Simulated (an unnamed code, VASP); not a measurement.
# Cross-check of Te2Mo between VASP and the unnamed code, part 2 of 2

One calculation is typed for both programs; each brings its own data sets. How far apart do they land? The cell is taken from a series of runs on this material, whose earlier steps may have relaxed, scaled, displaced or heated it; both programs get it as it stands.

VASP 6.6.1 and the unnamed code.

So far: The starting structure; the unnamed code: zone-centre phonons, PBEsol.

### 3. VASP: zone-centre phonons, PBEsol

Level of this step: PBEsol, no spin polarisation; plane waves and PAW (Mo_sv, Te) (VASP).

The same cell, functional, mesh and smearing now go to VASP, with its own data sets.

Lines of VASP's logs that name or quote its potential files are left out.

INCAR reads:

```
SYSTEM = Te2Mo
PREC = Accurate
ENCUT = 500
EDIFF = 1E-08
NELM = 120
ISMEAR = 1
SIGMA = 0.2
LREAL = .FALSE.
ALGO = Normal
GGA = PS
NBANDS = 19
LASPH = .TRUE.
LORBIT = 11
LWAVE = .FALSE.
LCHARG = .FALSE.
ISIF = 2
IBRION = 8
GGA_COMPAT = .FALSE.
NELMDL = -8
KPAR = 2
```

POSCAR reads:

```
Te2Mo
1.0
    3.4296028271      0.0000000000      0.0000000000
   -1.7148014135      2.9998244049      0.0000000000
    0.0000000000      0.0000000000     30.4240000000
Mo Te
1 2
Direct
    0.0000000000      0.0000000000      0.3286878780
    0.3323365820      0.6646731640      0.3897218576
    0.6676634180      0.3353268360      0.2676538984
```

KPOINTS reads:

```
Automatic mesh
0
Gamma
15 15 1
0 0 0
```

Potentials, in the order of the species: Mo_sv and Te (PBE family, release 64).

Command:

```bash
mpirun -np 2 vasp_std
```

Numbers of over 12 decimals in the logs are rounded to 6 here.

Output:

```text
[banner, memory and clock lines left out]
running    2 mpi-ranks, on    1 nodes
 distrk:  each k-point on    1 cores,    2 groups
 distr:  one band on    1 cores,    1 groups

 POSCAR found type information on POSCAR MoTe
 POSCAR found :  2 types and       3 ions
|                                                                             |
|               ----> ADVICE to this user running VASP <----                  |
|                                                                             |
|     You enforced a specific xc type in the INCAR file but a different       |
|     [... a line on the potential file left out ...]
|     I HOPE YOU KNOW WHAT YOU ARE DOING!                                     |
|                                                                             |

 LDA part: xc-table for (Slater+PW92), standard interpolation
 POSCAR, INCAR and KPOINTS ok, starting setup
 FFT: planning ... GRIDC
 FFT: planning ... GRID_SOFT
 FFT: planning ... GRID
 WAVECAR not read
 entering main loop
       N       E                     dE             d eps       ncg     rms          rms(c)
DAV:   1     0.129823849248E+03    0.12982E+03   -0.12046E+04  3456   0.971E+02
DAV:   2    -0.939142907531E+01   -0.13922E+03   -0.13668E+03  3435   0.194E+02
DAV:   3    -0.196339829707E+02   -0.10243E+02   -0.10131E+02  3379   0.464E+01
DAV:   4    -0.198552366259E+02   -0.22125E+00   -0.22048E+00  3624   0.697E+00
DAV:   5    -0.198579358443E+02   -0.26992E-02   -0.26982E-02  3360   0.833E-01
DAV:   6    -0.198580039646E+02   -0.68120E-04   -0.68119E-04  3635   0.108E-01
DAV:   7    -0.198580049345E+02   -0.96993E-06   -0.96960E-06  3384   0.128E-02
DAV:   8    -0.198580049635E+02   -0.28986E-07   -0.28701E-07  3693   0.168E-03    0.162E+01
DAV:   9    -0.193862416588E+02    0.47176E+00   -0.42757E+00  2534   0.119E+01    0.612E+00
DAV:  10    -0.194296179701E+02   -0.43376E-01   -0.52658E+00  2599   0.103E+01    0.458E+00
DAV:  11    -0.191095980134E+02    0.32002E+00   -0.17646E+00  2546   0.641E+00    0.149E+00
DAV:  12    -0.191144601405E+02   -0.48621E-02   -0.10538E-01  2923   0.172E+00    0.918E-01
DAV:  13    -0.191067361126E+02    0.77240E-02   -0.47512E-02  2662   0.125E+00    0.186E-01
DAV:  14    -0.191066912259E+02    0.44887E-04   -0.13779E-03  2953   0.220E-01    0.122E-01
[...]
DAV:  24    -0.191074144110E+02   -0.57692E-05   -0.15022E-07  2863   0.125E-03    0.111E-03
DAV:  25    -0.191074171091E+02   -0.26981E-05   -0.43159E-08  2606   0.490E-04    0.102E-03
DAV:  26    -0.191074188331E+02   -0.17240E-05   -0.16282E-08  2277   0.320E-04    0.424E-04
DAV:  27    -0.191074196881E+02   -0.85497E-06   -0.94300E-09  2491   0.391E-04    0.286E-04
DAV:  28    -0.191074198818E+02   -0.19373E-06    0.13152E-09  2169   0.133E-04    0.262E-04
DAV:  29    -0.191074199516E+02   -0.69777E-07    0.23174E-09  1930   0.962E-05    0.458E-05
DAV:  30    -0.191074199693E+02   -0.17761E-07    0.26430E-09  1795   0.535E-05    0.206E-05
DAV:  31    -0.191074199763E+02   -0.70022E-08    0.27244E-09  1731   0.235E-05
   1 F= -.19107420E+02 E0= -.19108656E+02  d E =0.370847E-02
 Linear response reoptimize wavefunctions to high precision
DAV:   1    -0.191074199780E+02   -0.16498E-08    0.27747E-09  1874   0.963E-06
DAV:   2    -0.191074199780E+02    0.25466E-10    0.27802E-09  1547   0.388E-06
DAV:   3    -0.191074199779E+02    0.16371E-10    0.27781E-09  1483   0.202E-06
 Linear response DOF=           6
 Linear response progress:
  Degree of freedom:   1/  6
       N       E                     dE             d eps       ncg     rms          rms(c)
RMM:   1    -0.778314522493E+00   -0.77831E+00    0.41907E+00  2608   0.212E+01
RMM:   2    -0.576644721466E+00    0.20167E+00   -0.30938E-01  3688   0.379E+00    0.113E-01
RMM:   3    -0.577289378994E+00   -0.64466E-03   -0.54665E-03  4790   0.497E-01    0.579E-02
RMM:   4    -0.576673688965E+00    0.61569E-03   -0.43451E-04  5365   0.133E-01    0.236E-02
RMM:   5    -0.576487309121E+00    0.18638E-03   -0.70741E-05  5471   0.441E-02    0.470E-03
[...]
RMM:   7    -0.576540079536E+00   -0.10303E-04   -0.22129E-06  5314   0.683E-03    0.118E-03
RMM:   8    -0.576554751064E+00   -0.14672E-04    0.88996E-07  5048   0.358E-03    0.636E-04
RMM:   9    -0.576558814038E+00   -0.40630E-05   -0.56446E-07  5252   0.172E-03    0.766E-05
RMM:  10    -0.576558919470E+00   -0.10543E-06    0.16849E-08  5797   0.878E-04    0.783E-05
RMM:  11    -0.576559645922E+00   -0.72645E-06   -0.71485E-08  5529   0.493E-04    0.349E-05
RMM:  12    -0.576560284485E+00   -0.63856E-06    0.39502E-08  5421   0.300E-04    0.107E-05
RMM:  13    -0.576560520444E+00   -0.23596E-06   -0.62544E-11  5797   0.168E-04    0.696E-06
RMM:  14    -0.576560780148E+00   -0.25970E-06    0.83001E-09  5430   0.107E-04    0.272E-06
RMM:  15    -0.576560737779E+00    0.42369E-07   -0.14988E-08  5292   0.606E-05    0.235E-06
RMM:  16    -0.576560786696E+00   -0.48917E-07    0.13096E-09  5491   0.380E-05    0.170E-06
RMM:  17    -0.576560856232E+00   -0.69536E-07    0.29224E-09  5415   0.266E-05    0.517E-07
RMM:  18    -0.576560843951E+00    0.12281E-07   -0.48087E-10  4444   0.159E-05    0.831E-07
RMM:  19    -0.576560877280E+00   -0.33328E-07    0.34038E-09  5113   0.123E-05    0.327E-07
[...]
RMM:   1    -0.920079624303E+00   -0.92008E+00    0.47821E+00  2501   0.218E+01
RMM:   2    -0.726082473131E+00    0.19400E+00   -0.32036E-01  3711   0.370E+00    0.142E-01
RMM:   3    -0.726106884354E+00   -0.24411E-04   -0.53528E-03  4659   0.505E-01    0.799E-02
RMM:   4    -0.725368024804E+00    0.73886E-03   -0.49444E-04  5354   0.143E-01    0.456E-02
RMM:   5    -0.725048391249E+00    0.31963E-03   -0.76628E-05  5014   0.492E-02    0.167E-02
RMM:   6    -0.725037144828E+00    0.11246E-04   -0.22420E-05  5442   0.184E-02    0.449E-03
RMM:   7    -0.725062287532E+00   -0.25143E-04   -0.26107E-06  4873   0.817E-03    0.383E-03
RMM:   8    -0.725066253193E+00   -0.39657E-05    0.35287E-07  5393   0.314E-03    0.321E-03
RMM:   9    -0.725065456524E+00    0.79667E-06    0.79173E-07  5735   0.135E-03    0.376E-03
RMM:  10    -0.725066920358E+00   -0.14638E-05    0.16705E-07  4651   0.113E-03    0.146E-03
RMM:  11    -0.725068547824E+00   -0.16275E-05    0.14824E-08  5129   0.588E-04    0.663E-04
RMM:  12    -0.725070405021E+00   -0.18572E-05    0.90848E-09  5256   0.410E-04    0.318E-04
RMM:  13    -0.725072310622E+00   -0.19056E-05    0.17993E-08  5286   0.377E-04    0.501E-05
RMM:  14    -0.725072493116E+00   -0.18249E-06   -0.10722E-07  5580   0.183E-04    0.162E-04
RMM:  15    -0.725072077984E+00    0.41513E-06    0.77755E-08  4690   0.994E-05    0.953E-05
RMM:  16    -0.725071806045E+00    0.27194E-06   -0.37888E-08  4856   0.114E-04    0.290E-05
RMM:  17    -0.725071858531E+00   -0.52486E-07   -0.28825E-08  5134   0.319E-05    0.259E-05
RMM:  18    -0.725071768079E+00    0.90451E-07   -0.19534E-08  5320   0.246E-05    0.264E-06
RMM:  19    -0.725071805197E+00   -0.37117E-07   -0.40040E-09  4807   0.118E-05    0.187E-06
RMM:  20    -0.725071810215E+00   -0.50181E-08    0.29174E-08  4617   0.701E-06    0.565E-07
 first order change of Fermi-energy   0.11574E-02
 force on displaced ion       1 direction 3 :   0.000   0.111 -16.266
 Linear response progress:
  Degree of freedom:   4/  6
       N       E                     dE             d eps       ncg     rms          rms(c)
RMM:   1    -0.392599032301E-01   -0.39260E-01   -0.13650E-02 10590   0.917E-01
RMM:   2    -0.358549852935E-01    0.34049E-02   -0.39924E-03  7319   0.300E-01    0.687E-02
RMM:   3    -0.359128888176E-01   -0.57904E-04   -0.27803E-04  7328   0.735E-02    0.390E-02
RMM:   4    -0.359181786968E-01   -0.52899E-05   -0.20315E-05  7577   0.230E-02    0.241E-02
RMM:   5    -0.359272906323E-01   -0.91119E-05   -0.67315E-06  7194   0.155E-02    0.262E-03
RMM:   6    -0.359213416935E-01    0.59489E-05   -0.49269E-07  7820   0.403E-03    0.857E-04
RMM:   7    -0.359186946812E-01    0.26470E-05    0.17200E-08  7480   0.110E-03    0.620E-04
RMM:   8    -0.359182333064E-01    0.46137E-06   -0.41299E-08  7312   0.488E-04    0.471E-04
RMM:   9    -0.359179873427E-01    0.24596E-06   -0.41447E-10  7527   0.225E-04    0.700E-05
RMM:  10    -0.359179788579E-01    0.84848E-08   -0.67850E-10  8336   0.663E-05    0.329E-05
 first order change of Fermi-energy  -0.24365E-03
 force on displaced ion       2 direction 1 :  -5.076   0.002  -0.001
 Linear response progress:
  Degree of freedom:   5/  6
       N       E                     dE             d eps       ncg     rms          rms(c)
RMM:   1    -0.396341677327E-01   -0.39634E-01   -0.13643E-02  6028   0.920E-01
RMM:   2    -0.361584435555E-01    0.34757E-02   -0.40429E-03  4125   0.299E-01    0.692E-02
RMM:   3    -0.362154915661E-01   -0.57048E-04   -0.27865E-04  4127   0.738E-02    0.394E-02
RMM:   4    -0.362215269468E-01   -0.60354E-05   -0.19022E-05  4289   0.234E-02    0.245E-02
RMM:   5    -0.362321080524E-01   -0.10581E-04   -0.71848E-06  4017   0.163E-02    0.480E-03
RMM:   6    -0.362296517104E-01    0.24563E-05   -0.39026E-08  4027   0.623E-03    0.192E-03
RMM:   7    -0.362242616646E-01    0.53900E-05   -0.27385E-07  4345   0.244E-03    0.557E-04
RMM:   8    -0.362228593999E-01    0.14023E-05   -0.90627E-09  4514   0.582E-04    0.421E-04
RMM:   9    -0.362226362443E-01    0.22316E-06    0.54569E-09  4249   0.215E-04    0.108E-04
RMM:  10    -0.362225759749E-01    0.60269E-07   -0.58053E-09  4625   0.723E-05    0.368E-05
RMM:  11    -0.362225472707E-01    0.28704E-07    0.68481E-10  4347   0.212E-05    0.668E-06
RMM:  12    -0.362225514624E-01   -0.41917E-08    0.89725E-11  4407   0.933E-06    0.195E-06
 first order change of Fermi-energy   0.11271E-01
 force on displaced ion       2 direction 2 :  -0.000  -4.994   0.058
 Linear response progress:
  Degree of freedom:   6/  6
       N       E                     dE             d eps       ncg     rms          rms(c)
RMM:   1    -0.933093289690E-01   -0.93309E-01    0.20556E-02  5986   0.112E+00
RMM:   2    -0.885270037526E-01    0.47823E-02   -0.63603E-03  4191   0.366E-01    0.192E-01
RMM:   3    -0.884786985612E-01    0.48305E-04   -0.10231E-03  3809   0.174E-01    0.178E-01
RMM:   4    -0.884154511260E-01    0.63247E-04   -0.21186E-04  3802   0.837E-02    0.111E-01
RMM:   5    -0.884653759083E-01   -0.49925E-04   -0.11732E-04  3812   0.618E-02    0.933E-02
RMM:   6    -0.884437836357E-01    0.21592E-04   -0.90098E-05  3802   0.573E-02    0.867E-03
RMM:   7    -0.884453043169E-01   -0.15207E-05   -0.84655E-06  4352   0.151E-02    0.828E-03
RMM:   8    -0.884438119526E-01    0.14924E-05   -0.69630E-07  4123   0.407E-03    0.335E-03
RMM:   9    -0.884447054267E-01   -0.89347E-06   -0.16735E-07  4445   0.125E-03    0.266E-03
RMM:  10    -0.884487852477E-01   -0.40798E-05   -0.18808E-07  3911   0.161E-03    0.199E-03
RMM:  11    -0.884478626867E-01    0.92256E-06   -0.97662E-08  3833   0.541E-04    0.379E-04
RMM:  12    -0.884487018595E-01   -0.83917E-06   -0.94962E-08  4367   0.233E-04    0.782E-05
RMM:  13    -0.884503742086E-01   -0.16723E-05   -0.14469E-07  4217   0.318E-04    0.308E-04
RMM:  14    -0.884508617452E-01   -0.48754E-06   -0.18426E-07  4458   0.219E-04    0.712E-05
RMM:  15    -0.884510337441E-01   -0.17200E-06   -0.12704E-07  4493   0.105E-04    0.298E-05
RMM:  16    -0.884510503846E-01   -0.16641E-07   -0.91322E-08  4518   0.690E-05    0.671E-05
RMM:  17    -0.884510372093E-01    0.13175E-07   -0.10734E-07  4497   0.543E-05    0.110E-05
RMM:  18    -0.884510614073E-01   -0.24198E-07   -0.96827E-08  4642   0.294E-05    0.117E-05
RMM:  19    -0.884510658695E-01   -0.44622E-08   -0.98129E-08  4346   0.140E-05    0.739E-06
 first order change of Fermi-energy  -0.18999E+00
 force on displaced ion       2 direction 3 :   0.000   0.056 -10.276
 Linear response finished
```

Parts of OUTCAR (step 3):

```text
ion  position               nearest neighbor table
   1  0.000  0.000  0.329-   3 2.72   2 2.72   3 2.72   2 2.72   3 2.72   2 2.72
   2  0.332  0.665  0.390-   1 2.72   1 2.72   1 2.72
   3  0.668  0.335  0.268-   1 2.72   1 2.72   1 2.72

  LATTYP: Found a base centered orthorhombic cell.
 ALAT       =     3.4296028271
 B/A-ratio  =     1.7493713156
 C/A-ratio  =     8.8709980525

 Subroutine GETGRP returns: Found  4 space group operations
 (whereof  2 operations were pure point group operations)

The static configuration has the point symmetry C_1h.
 The point group associated with its full space group is C_2h.

 Found     64 irreducible k-points:

   k-points           NKPTS =     64   k-points in BZ     NKDIM =     64   number of bands    NBANDS=     19

   dimension x,y,z NGX =    28 NGY =   28 NGZ =  224
   dimension x,y,z NGXF=    56 NGYF=   56 NGZF=  448

   ENCUT  =  500.0 eV  36.75 Ry    6.06 a.u.   6.25  6.30 55.47*2*pi/ulx,y,z

   NELECT =      26.0000    total number of electrons

 k-points in reciprocal lattice and weights: Automatic mesh
   0.00000000  0.00000000  0.00000000       0.004
   0.06666667  0.00000000  0.00000000       0.018
   0.13333333  0.00000000  0.00000000       0.018
   0.20000000 -0.00000000  0.00000000       0.018
   0.26666667  0.00000000  0.00000000       0.018
   0.33333333  0.00000000  0.00000000       0.018
   0.40000000  0.00000000  0.00000000       0.018
   0.46666667 -0.00000000  0.00000000       0.018
   0.00000000  0.06666667  0.00000000       0.009
[...]
0.00000000  0.46666667  0.00000000       0.009
   0.06666667  0.46666667  0.00000000       0.009

 average (electrostatic) potential at core
       1 -82.9894       2 -95.7862       3 -95.7862

  Total        0.0522932     -0.5720805      0.0909750     -0.0000000     -0.0038776     -0.0000000
  in kB        0.2676700     -2.9282742      0.4656683     -0.0000000     -0.0198481     -0.0000000
  external PRESSURE =      -0.7316453 kB  Pullay stress =       0.0000000 kB

  energy-cutoff  :      500.00
  volume of cell :      313.01
      direct lattice vectors                 reciprocal lattice vectors
     3.429602827  0.000000000  0.000000000     0.291578953  0.166676423  0.000000000
    -1.714801414  2.999824405  0.000000000     0.000000000  0.333352845  0.000000000
     0.000000000  0.000000000 30.424000000     0.000000000  0.000000000  0.032868788

 POSITION                                       TOTAL-FORCE (eV/Angst)
 -----------------------------------------------------------------------------------
      0.00000      0.00000     10.00000         0.000000      0.000000      0.000000
      0.00000      1.99390     11.85690        -0.000000     -0.000887      0.026887
      1.71480      1.00592      8.14310         0.000000      0.000887     -0.026887
 -----------------------------------------------------------------------------------
    total drift:                               -0.000000      0.000001      0.000035

 Eigenvectors and eigenvalues of the dynamical matrix
 ----------------------------------------------------

   1 f  =    7.550696 THz    47.442425 2PiTHz  251.864123 cm-1    31.227157 meV
             X         Y         Z           dx          dy          dz
      0.000000  0.000000 10.000000     0.000000    0.011786   -0.852470
      0.000000  1.993903 11.856898    -0.000000   -0.005291    0.369527
      1.714801  1.005922  8.143102    -0.000000   -0.005291    0.369527

   2 f  =    5.413321 THz    34.012901 2PiTHz  180.568965 cm-1    22.387688 meV
             X         Y         Z           dx          dy          dz
      0.000000  0.000000 10.000000     0.852755    0.000000    0.000000
      0.000000  1.993903 11.856898    -0.369329   -0.000000   -0.000000
      1.714801  1.005922  8.143102    -0.369329   -0.000000   -0.000000

   3 f  =    5.341628 THz    33.562439 2PiTHz  178.177532 cm-1    22.091189 meV
             X         Y         Z           dx          dy          dz
      0.000000  0.000000 10.000000    -0.000000    0.852700    0.011967
      0.000000  1.993903 11.856898     0.000000   -0.369261   -0.005082
      1.714801  1.005922  8.143102     0.000000   -0.369261   -0.005082

   4 f  =    4.877688 THz    30.647418 2PiTHz  162.702161 cm-1    20.172488 meV
             X         Y         Z           dx          dy          dz
      0.000000  0.000000 10.000000     0.000000   -0.000000   -0.000000
      0.000000  1.993903 11.856898    -0.000000   -0.005825    0.707083
      1.714801  1.005922  8.143102     0.000000    0.005825   -0.707083

   5 f  =    3.384112 THz    21.263005 2PiTHz  112.881836 cm-1    13.995558 meV
             X         Y         Z           dx          dy          dz
      0.000000  0.000000 10.000000    -0.000000    0.000000    0.000000
      0.000000  1.993903 11.856898    -0.707107   -0.000000   -0.000000
      1.714801  1.005922  8.143102     0.707107    0.000000    0.000000

   6 f  =    3.368304 THz    21.163680 2PiTHz  112.354535 cm-1    13.930181 meV
             X         Y         Z           dx          dy          dz
      0.000000  0.000000 10.000000     0.000000   -0.000000    0.000000
      0.000000  1.993903 11.856898     0.000000   -0.707083   -0.005825
      1.714801  1.005922  8.143102    -0.000000    0.707083    0.005825

   7 f/i=    0.000163 THz     0.001027 2PiTHz    0.005450 cm-1     0.000676 meV
             X         Y         Z           dx          dy          dz
      0.000000  0.000000 10.000000     0.000000   -0.140597    0.503426
      0.000000  1.993903 11.856898     0.000000   -0.162166    0.580603
      1.714801  1.005922  8.143102     0.000000   -0.162166    0.580603

   8 f/i=    0.002529 THz     0.015887 2PiTHz    0.084344 cm-1     0.010457 meV
             X         Y         Z           dx          dy          dz
      0.000000  0.000000 10.000000     0.522310    0.000000   -0.000000
      0.000000  1.993903 11.856898     0.602989    0.000000   -0.000000
      1.714801  1.005922  8.143102     0.602989    0.000000   -0.000000

   9 f/i=    0.003355 THz     0.021079 2PiTHz    0.111907 cm-1     0.013875 meV
             X         Y         Z           dx          dy          dz
      0.000000  0.000000 10.000000     0.000000   -0.502987   -0.140407
      0.000000  1.993903 11.856898     0.000000   -0.580793   -0.162248
      1.714801  1.005922  8.143102     0.000000   -0.580793   -0.162248

 ELASTIC MODULI CONTR FROM IONIC RELAXATION (kBar)
 Direction    XX          YY          ZZ          XY          YZ          ZX
 --------------------------------------------------------------------------------
 XX        -100.0954    -58.0421   -185.2339     -0.0000     67.6072      0.0000
 YY         -58.0421   -101.8468   -188.1285     -0.0000    -65.1253     -0.0000
 ZZ        -185.2339   -188.1285   -438.3350     -0.0000      1.6173      0.0000
 XY          -0.0000     -0.0000     -0.0000    -22.3486     -0.0000     61.7955
 YZ          67.6072    -65.1253      1.6173     -0.0000   -205.2831     -0.0000
 ZX           0.0000     -0.0000      0.0000     61.7955     -0.0000   -170.8690
 --------------------------------------------------------------------------------
```

### 4. Side by side

Known differences besides the potentials themselves: the unnamed code cuts the interaction across the vacuum, VASP repeats the sheet without a dipole correction; the data sets hold 46 valence electrons in the unnamed code (on its PAW soft_1 files) and 26 in VASP; the cutoff is 420 eV in the unnamed code and 500 eV in VASP; the unnamed code makes its cores anew for this functional, VASP keeps those of its PBE data sets. Total energies have different zeros and are not compared.

The two programs side by side:

```
             quantity  unnamed  VASP  difference
optical mode 1 (cm⁻¹)   112.3  112.4     -0.05 %
optical mode 2 (cm⁻¹)   112.8  112.9     -0.08 %
optical mode 3 (cm⁻¹)   162.2  162.7     -0.28 %
optical mode 4 (cm⁻¹)   178.0  178.2     -0.11 %
optical mode 5 (cm⁻¹)   180.4  180.6     -0.11 %
optical mode 6 (cm⁻¹)   249.7  251.9     -0.88 %
```

Modes are paired by rising frequency, not by their patterns, so a pair may set unlike modes beside each other; they are those without the splitting of longitudinal modes. Where the cell holds vacuum, a pressure given here is an average over it and none of the material.

### 5. Results

| Property | Result |
| --- | --- |
| r.m.s. difference of the optical zone-centre modes, each program's sorted by frequency (zone-centre phonons, PBEsol) | 0.93 cm⁻¹ |
| difference in optical mode 6 (zone-centre phonons, PBEsol) | -0.9 % |

**Reading.** The r.m.s. difference of the optical zone-centre modes, each program's sorted by frequency is 0.93 cm⁻¹ (zone-centre phonons, PBEsol). The data sets hold unlike numbers of valence electrons (46 in the unnamed code and 26 in VASP), so part of the differences may come from the potentials. Among the rows given in per cent, the largest difference of the zone-centre phonons, PBEsol pair is in optical mode 6, -0.9 %. How closely two codes agree says nothing of how well the functional describes the real material.

[Lines on the potential files, build, host, timing and source positions are cut from VASP's logs without a mark.]

[Logs are printed without paths, hosts, clocks, repeated set-up lines and the standing remarks that a program may print on its own settings, such as how far it seeks lower states.]

[Hosts, paths, dates, database ids (printed as entryN), source tags and the programs' standing remarks are cut or masked in the printed files.]

[VASP runs that did not converge can be left out without a line of their own.]
